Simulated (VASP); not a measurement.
# Na2B (P4/mmm) in VASP: reference runs

Aim: a first look at Na2B with PBE, on the cell as given.

All numbers are computed with VASP 6.6.1; they aren't measurements. Logs are shortened: lines on timing, memory, paths and dates and some standing lists are left out, and cuts for length are marked.

## (1) The structure

It takes space group P4/mmm (No. 123, tetragonal). Conventional cell: a = 4.078 Å, b = 4.078 Å, c = 2.686 Å, α = 90.00°, β = 90.00°, γ = 90.00°. Na (site symmetry mmm) is surrounded by 4 B at 2.44 Å and 2 Na at 2.69 Å. Around B (site symmetry 4/mmm) lie 8 Na at 2.44 Å and 2 B at 2.69 Å.

The cell was built by a generator and needn't be a form met in nature.

## (2) Single point, PBE

INCAR reads:

```
  PREC = Accurate
  ENCUT = 520
  EDIFF = 1E-7
  ISMEAR = -1
  SIGMA = 0.05
  LREAL = False
  LASPH = True
  NELM = 100
  ALGO = Normal
  ISIF = 2
  LWAVE = False
  LCHARG = False
  GGA = PE
  NBANDS = 16
```

KPOINTS reads:

```
Automatic mesh
0
Gamma
  7 7 10
```

POSCAR reads:

```
Na2B
1.0
    4.0781156900      0.0000000000      0.0000000000
    0.0000000000      4.0781156900      0.0000000000
    0.0000000000      0.0000000000      2.6864843200
Na B
2 1
Direct
    0.0000000000      0.5000000000      0.5000000000
    0.5000000000      0.0000000000      0.5000000000
    0.0000000000      0.0000000000      0.0000000000
```

Potentials or basis: VASP PAW PBE potentials, release 64 (Na_pv, B).

Started as:

```console
cat potpaw_PBE.64/Na_pv/POTCAR potpaw_PBE.64/B/POTCAR > POTCAR
mpirun -np 1 vasp_std > vasp.out
```

OUTCAR:

```text
PREC = Accurate
   ENCUT = 520
   EDIFF = 1E-7
   ISMEAR = -1
   LREAL = False
   LASPH = True
   NELM = 100
   ISIF = 2
   GGA = PE

 ion  position               nearest neighbor table
   1  0.000  0.500  0.500-   3 2.44   3 2.44   3 2.44   3 2.44
   2  0.500  0.000  0.500-   3 2.44   3 2.44   3 2.44   3 2.44
   3  0.000  0.000  0.000-   1 2.44   2 2.44   1 2.44   2 2.44   1 2.44   1 2.44   2 2.44   2 2.44

  LATTYP: Found a simple tetragonal cell.
 ALAT       =     4.0781156900
 C/A-ratio  =     0.6587562797

  Lattice vectors:

 A1 = (   4.0781156900,   0.0000000000,   0.0000000000)
 A2 = (   0.0000000000,   4.0781156900,   0.0000000000)
 A3 = (   0.0000000000,   0.0000000000,   2.6864843200)

Analysis of symmetry for initial positions (statically):
=====================================================================
 Subroutine PRICEL returns:
 Original cell was already a primitive cell.

 Routine SETGRP: Setting up the symmetry group for a
 simple tetragonal supercell.

 Subroutine GETGRP returns: Found 16 space group operations
 (whereof 16 operations were pure point group operations)
 out of a pool of 16 trial point group operations.

The static configuration has the point symmetry D_4h.

Analysis of symmetry for dynamics (positions and initial velocities):
=====================================================================
 Subroutine PRICEL returns:
 Original cell was already a primitive cell.

 Routine SETGRP: Setting up the symmetry group for a
 simple tetragonal supercell.

 Subroutine GETGRP returns: Found 16 space group operations
 (whereof 16 operations were pure point group operations)
 out of a pool of 16 trial point group operations.

The dynamic configuration has the point symmetry D_4h.

 Subroutine INISYM returns: Found 16 space group operations
 (whereof 16 operations are pure point group operations),
 and found     1 'primitive' translations

----------------------------------------------------------------------------------------

                                     Primitive cell

  volume of cell :      44.6790

  direct lattice vectors                    reciprocal lattice vectors
     4.078115690  0.000000000  0.000000000     0.245211288  0.000000000  0.000000000
     0.000000000  4.078115690  0.000000000     0.000000000  0.245211288  0.000000000
     0.000000000  0.000000000  2.686484320     0.000000000  0.000000000  0.372233701

  length of vectors
[... 79 lines left out ...]
   LNONCOLLINEAR =      F non collinear calculations
   LSORBIT =      F    spin-orbit coupling
   LASPH  =      T    aspherical Exc in radial PAW
   ENCUT  =  520.0 eV  38.22 Ry    6.18 a.u.   7.58  7.58  5.00*2*pi/ulx,y,z
   NELM   =    100;   NELMIN=  2; NELMDL= -5     # of ELM steps
   EDIFF  = 0.1E-06   stopping-criterion for ELM
   LREAL  =      F    real-space projection
   EDIFFG = 0.1E-05   stopping-criterion for IOM
   NSW    =      0    number of steps for IOM
   IBRION =     -1    ionic relax: 0-MD 1-quasi-New 2-CG
   NFREE  =      0    steps in history (QN), initial steepest desc. (CG)
   ISIF   =      2    stress and relaxation
   ISYM   =      2    0-nonsym 1-usesym 2-fastsym
   POTIM  = 0.5000    time-step for ionic-motion
   TEBEG  =    0.0;   TEEND  =   0.0 temperature during run
   PSTRESS=    0.0 pullay stress
   NELECT =      17.0000    total number of electrons
   NUPDOWN=      -1.0000    fix difference up-down
   EMIN   =  10.00;   EMAX   =-10.00  energy-range for DOS
   EFERMI =   0.00;   METHOD = LEGACY
   ISMEAR =    -1;   SIGMA  =   0.05  broadening in eV -4-tet -1-fermi 0-gaus
   EFERMI_NEDOS =   21; number of points for ismear=-14 and -15
   IALGO  =     38    algorithm
   IMIX   =      4    mixing-type and parameters
     AMIX     =   0.40;   BMIX     =  1.00
     AMIX_MAG =   1.60;   BMIX_MAG =  1.00
  volume/ion in A,a.u.               =      14.89       100.50
  Fermi-wavevector in a.u.,A,eV,Ry     =   1.186288  2.241759 19.147185  1.407278
  Thomas-Fermi vector in A             =   2.322464
   LORBIT       =      0    0 simple, 1 ext, 2 COOP (PROOUT), +10 PAW based schemes
   GGA     = PE    functional components
   LHFCALC =     F    Hartree Fock is set to
   AEXX    =    0.0000 exact exchange contribution
   IVDW    =     0    specifies the selected vdW correction
   LEPSILON=     F    determine dielectric tensor
   LRPA    =     F    only Hartree local field effects (RPA)
 non-spin polarized calculation
  energy-cutoff  :      520.00
  volume of cell :       44.68
 maximum number of plane-waves:      1234
   NGX = 15   NGY = 15   NGZ =  9

 number of electron      16.9999976 magnetization

 Free energy of the ion-electron system (eV)
  ---------------------------------------------------
  ext. energy  EPLUGINS =         0.00000000
  ---------------------------------------------------
  free energy    TOTEN  =        -5.26098171 eV

  energy without entropy =       -5.24505924  energy(sigma->0) =       -5.25302048

 E-fermi :   2.8085     XC(G=0):  -9.1518

 val. band max:        2.8063093040   @ k =   0.1429   0.0000   0.1000
 cond. band min:       2.8182571718   @ k =   0.2857   0.0000   0.0000
 fundamental gap:      0.0119478677
 Fermi energy:         2.8085214742

 k-point     1 :       0.0000    0.0000    0.0000
  band No.  band energies     occupation
      1     -21.0091      2.00000
      2     -21.0091      2.00000
      3     -20.7813      2.00000
      4     -20.7813      2.00000
      5     -20.7104      2.00000
      6     -20.6708      2.00000
[... 433 lines left out ...]
      3     -20.8561      2.00000
      4     -20.8285      2.00000
      5     -20.8280      2.00000
      6     -20.8184      2.00000
[... 8 lines left out ...]
     15      15.1362      0.00000
     16      16.3929      0.00000

 [... further k-points ...]
[... 5 lines left out ...]
  --------------------------------------------------------------------------------------
  -------------------------------------------------------------------------------------
  Total        6.3340000      6.3340000      3.9073350      0.0000000      0.0000000      0.0000000
  in kB      227.1356203    227.1356203    140.1160354      0.0000000      0.0000000      0.0000000
  external PRESSURE =     198.1290920 kB  Pullay stress =       0.0000000 kB

 VOLUME and BASIS-vectors are now :
 -----------------------------------------------------------------------------
  energy-cutoff  :      520.00
  volume of cell :       44.68
      direct lattice vectors                 reciprocal lattice vectors
     4.078115690  0.000000000  0.000000000     0.245211288  0.000000000  0.000000000
     0.000000000  4.078115690  0.000000000     0.000000000  0.245211288  0.000000000
     0.000000000  0.000000000  2.686484320     0.000000000  0.000000000  0.372233701

 POSITION                                       TOTAL-FORCE (eV/Angst)
 -----------------------------------------------------------------------------------
      0.00000      2.03906      1.34324         0.000000      0.000000      0.000000
      2.03906      0.00000      1.34324         0.000000      0.000000      0.000000
      0.00000      0.00000      0.00000         0.000000      0.000000      0.000000
 -----------------------------------------------------------------------------------
    total drift:                                0.000000      0.000000     -0.000000

  FREE ENERGIE OF THE ION-ELECTRON SYSTEM (eV)
  ---------------------------------------------------
  free  energy   TOTEN  =        -5.2609817144 eV

  energy  without entropy=       -5.2450592370  energy(sigma->0) =       -5.25302048
```

OSZICAR:

```text
N       E                     dE             d eps       ncg     rms          rms(c)
DAV:   1     0.122308730569E+03    0.12231E+03   -0.90785E+03  1920   0.124E+03
DAV:   2    -0.354478490316E+00   -0.12266E+03   -0.11843E+03  2088   0.329E+02
DAV:   3    -0.602130849131E+01   -0.56668E+01   -0.55912E+01  2424   0.701E+01
DAV:   4    -0.609064819000E+01   -0.69340E-01   -0.69305E-01  2200   0.860E+00
DAV:   5    -0.609165944847E+01   -0.10113E-02   -0.10113E-02  2488   0.101E+00    0.298E+00
DAV:   6    -0.535113410542E+01    0.74053E+00   -0.74134E-01  2632   0.515E+00    0.112E+00
DAV:   7    -0.526283752398E+01    0.88297E-01   -0.26639E-01  2560   0.278E+00    0.518E-01
DAV:   8    -0.526178244095E+01    0.10551E-02   -0.19851E-02  2056   0.142E+00    0.111E-01
DAV:   9    -0.526097962976E+01    0.80281E-03   -0.20713E-03  2928   0.472E-01    0.430E-02
DAV:  10    -0.526097437165E+01    0.52581E-05   -0.17847E-04  2112   0.152E-01    0.142E-02
DAV:  11    -0.526098509310E+01   -0.10721E-04   -0.14209E-05  2248   0.326E-02    0.842E-03
DAV:  12    -0.526098165523E+01    0.34379E-05   -0.10125E-05  2520   0.154E-02    0.155E-03
DAV:  13    -0.526098171436E+01   -0.59131E-07   -0.65893E-07  2240   0.428E-03
   1 F= -.52609817E+01 E0= -.52530205E+01  d E =-.159225E-01
```

Wall time 24 s (1 thread of Intel Xeon Platinum 8375C at 2.90GHz (Ice Lake), shared host); peak memory 0.16 GiB.

Results:

| Quantity | Value |
| --- | --- |
| Free energy | -5.2610 eV |
| Pressure | 19.8 GPa |
| Band gap on the k mesh | none (metal or under the smearing width) |

Stress tensor (GPa, compression positive):
```
22.71  0.00  0.00
 0.00 22.71  0.00
 0.00  0.00 14.01
```

Caveat: so large a pressure means that the cell lies far from this level's equilibrium, or that cutoff or potentials fall short.
